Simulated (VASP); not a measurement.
Level of theory: PBE GGA, VASP's PBE PAW potentials (set 64) (plane waves; VASP 6.6.1).

VASP input:

**INCAR**
```
! general
SYSTEM  = Ba
PREC    = Accurate
ENCUT   = 300   ! plane-wave cut-off (eV)
LREAL   = .False.
LASPH   = .True.

! electronic loop
EDIFF   = 1E-6
NELM    = 100   ! most electronic steps
ALGO    = Normal   ! blocked Davidson
LMAXMIX = 4

! smearing
ISMEAR  = 0   ! Gaussian
SIGMA   = 0.1   ! width (eV)

! functional
GGA     = PE   ! PBE

! ions
ISIF    = 2

! output
LWAVE   = .False.
LCHARG  = .False.
```

### KPOINTS
```
Automatic mesh
0
gamma
 1 1 1
```

**POSCAR**
```
Ba
1
   -2.5150200000     2.5150200000     2.5150200000
    2.5150200000    -2.5150200000     2.5150200000
    2.5150200000     2.5150200000    -2.5150200000
Ba
1
Direct
  0.0000000000   0.0000000000   0.0000000000
```

POTCAR, in this order: Ba_sv (PBE.64 set). Program: vasp_std.

What VASP printed:

### OUTCAR
```
 ion  position               nearest neighbor table
   1  0.000  0.000  0.000-
  LATTYP: Found a body centered cubic cell.
 ALAT       =     5.0300400000
 Subroutine PRICEL returns:
 Original cell was already a primitive cell.
 Subroutine GETGRP returns: Found 48 space group operations
The static configuration has the point symmetry O_h .
The dynamic configuration has the point symmetry O_h .
 Subroutine INISYM returns: Found 48 space group operations
 Subroutine IBZKPT returns following result:
 Found      1 irreducible k-points:

 Following reciprocal coordinates:
            Coordinates               Weight
  0.000000  0.000000  0.000000      1.000000
   k-points           NKPTS =      1   k-points in BZ     NKDIM =      1   number of bands    NBANDS=      9
   number of dos      NEDOS =    301   number of ions     NIONS =      1
   total plane-waves  NPLWV =  21952
   dimension x,y,z NGX =    28 NGY =   28 NGZ =   28
   dimension x,y,z NGXF=    56 NGYF=   56 NGZF=   56
   ions per type =               1
   PREC   = accura    normal or accurate (medium, high low for compatibility)
   ISTART =      0    job   : 0-new  1-cont  2-samecut
   ICHARG =      2    charge: 1-file 2-atom 10-const
   ISPIN  =      1    spin polarized calculation?
   LNONCOLLINEAR =      F non collinear calculations
   LSORBIT =      F    spin-orbit coupling
   INIWAV =      1    electr: 0-lowe 1-rand  2-diag
   ENCUT  =  300.0 eV  22.05 Ry    4.70 a.u.   6.15  6.15  6.15*2*pi/ulx,y,z
   NELM   =    100;   NELMIN=  2; NELMDL= -5     # of ELM steps
   EDIFF  = 0.1E-05   stopping-criterion for ELM
   LREAL  =      F    real-space projection
   NLSPLINE    = F    spline interpolate recip. space projectors
   LMAXMIX     =    4 max onsite mixed and CHGCAR
   VOSKOWN=      0    Vosko Wilk Nusair interpolation
   EDIFFG = 0.1E-04   stopping-criterion for IOM
   NSW    =      0    number of steps for IOM
   NBLOCK =      1;   KBLOCK =      1    inner block; outer block
   IBRION =     -1    ionic relax: 0-MD 1-quasi-New 2-CG
   NFREE  =      0    steps in history (QN), initial steepest desc. (CG)
   ISIF   =      2    stress and relaxation
   ISYM   =      2    0-nonsym 1-usesym 2-fastsym
   TEIN   =    0.0    initial temperature
   TEBEG  =    0.0;   TEEND  =   0.0 temperature during run
   SMASS  =  -3.00    Nose mass-parameter (am)
   PSTRESS=    0.0 pullay stress
   NELECT =      10.0000    total number of electrons
   EFERMI =   0.00;   METHOD = LEGACY
   ISMEAR =     0;   SIGMA  =   0.10  broadening in eV -4-tet -1-fermi 0-gaus
   IALGO  =     38    algorithm
   LDIAG  =      T    sub-space diagonalisation (order eigenvalues)
   IMIX   =      4    mixing-type and parameters
     AMIX     =   0.40;   BMIX     =  1.00
     AMIX_MAG =   1.60;   BMIX_MAG =  1.00
     AMIN     =   0.10
   GGA     = PE    functional components
   VOSKOWN =     0    Vosko Wilk Nusair interpolation
   LHFCALC =     F    Hartree Fock is set to
   LHFONE  =     F    Hartree Fock one center treatment
   AEXX    =    0.0000 exact exchange contribution
   IVDW    =     0    specifies the selected vdW correction
   LEPSILON=     F    determine dielectric tensor
   LRPA    =     F    only Hartree local field effects (RPA)
  energy-cutoff  :      300.00
  volume of cell :       63.63
      direct lattice vectors                 reciprocal lattice vectors
    -2.515020000  2.515020000  2.515020000     0.000000000  0.198805576  0.198805576
     2.515020000 -2.515020000  2.515020000     0.198805576  0.000000000  0.198805576
     2.515020000  2.515020000 -2.515020000     0.198805576  0.198805576  0.000000000
 k-point     1 :   0.0000 0.0000 0.0000  plane waves:     767
 maximum number of plane-waves:       767
```

**OSZICAR**
```
       N       E                     dE             d eps       ncg     rms          rms(c)
DAV:   1     0.512760177917E+02    0.51276E+02   -0.32197E+03    18   0.568E+02
DAV:   2    -0.398289802325E+01   -0.55259E+02   -0.55105E+02    27   0.129E+02
DAV:   3    -0.480960425917E+01   -0.82671E+00   -0.82655E+00    19   0.192E+01
DAV:   4    -0.482093987480E+01   -0.11336E-01   -0.11335E-01    34   0.233E+00
DAV:   5    -0.482094111549E+01   -0.12407E-05   -0.12407E-05    18   0.305E-02    0.402E-01
DAV:   6    -0.482547387819E+01   -0.45328E-02   -0.67299E-04    18   0.259E-01    0.259E-01
DAV:   7    -0.482887954773E+01   -0.34057E-02   -0.21743E-03    18   0.465E-01    0.307E-02
DAV:   8    -0.482890006091E+01   -0.20513E-04   -0.67706E-05    19   0.709E-02    0.234E-03
DAV:   9    -0.482889966850E+01    0.39241E-06   -0.85299E-07    33   0.892E-03
   1 F= -.48288997E+01 E0= -.48288997E+01  d E =-.473764E-14
```

**OUTCAR**
```
------------------------ aborting loop because EDIFF is reached ----------------------------------------
  FORCE on cell =-STRESS in cart. coord.  units (eV):
  Direction    XX          YY          ZZ          XY          YZ          ZX
  --------------------------------------------------------------------------------------
  Total        1.9311137      1.9311137      1.9311137      0.0000000      0.0000000     -0.0000000
  in kB       48.6221450     48.6221450     48.6221450      0.0000000      0.0000000     -0.0000000
  external PRESSURE =      48.6221450 kB  Pullay stress =       0.0000000 kB
  volume of cell :       63.63
      direct lattice vectors                 reciprocal lattice vectors
    -2.515020000  2.515020000  2.515020000     0.000000000  0.198805576  0.198805576
     2.515020000 -2.515020000  2.515020000     0.198805576  0.000000000  0.198805576
     2.515020000  2.515020000 -2.515020000     0.198805576  0.198805576  0.000000000
 POSITION                                       TOTAL-FORCE (eV/Angst)
 -----------------------------------------------------------------------------------
      0.00000      0.00000      0.00000         0.000000     -0.000000      0.000000
 -----------------------------------------------------------------------------------
    total drift:                                0.000000      0.000000      0.000000
  FREE ENERGIE OF THE ION-ELECTRON SYSTEM (eV)
  ---------------------------------------------------
  free  energy   TOTEN  =        -4.8288996685 eV

  energy  without entropy=       -4.8288996685  energy(sigma->0) =       -4.82889967
```
(Selected blocks of OUTCAR.)

### OUTCAR
```
 val. band max:       -1.2005614502   @ k =   0.0000   0.0000   0.0000

 cond. band min:       3.3789879785   @ k =   0.0000   0.0000   0.0000


 Fermi energy:        -0.6518512600

 k-point     1 :       0.0000    0.0000    0.0000
  band No.  band energies     occupation
      1     -27.3102      2.00000
      2     -12.2686      2.00000
      3     -12.2686      2.00000
      4     -12.2686      2.00000
      5      -1.2006      2.00000
      6       3.3790      0.00000
      7       3.3790      0.00000
      8       3.3790      0.00000
      9       4.8039      0.00000
```

At this cut-off the stress carries a Pulay error, which pulls relaxed volumes low. Unless said otherwise, spin-orbit coupling is left out, though it shifts the bands of the heavy elements here.

The structure is a typed Ba crystal (Im-3m). The cell was not relaxed at this level. The k-mesh is coarse (spacing up to 1.77 per Å, 2π included), with Γ as its only point, so the energy, pressure and Fermi level are not converged in it. The gap between the filled and empty levels is an artefact of this sampling: bcc Ba is a metal. The run is one of a series of settings (KPOINTS 1×1×1 Γ-centred mesh against the base run), some of them coarse on purpose.
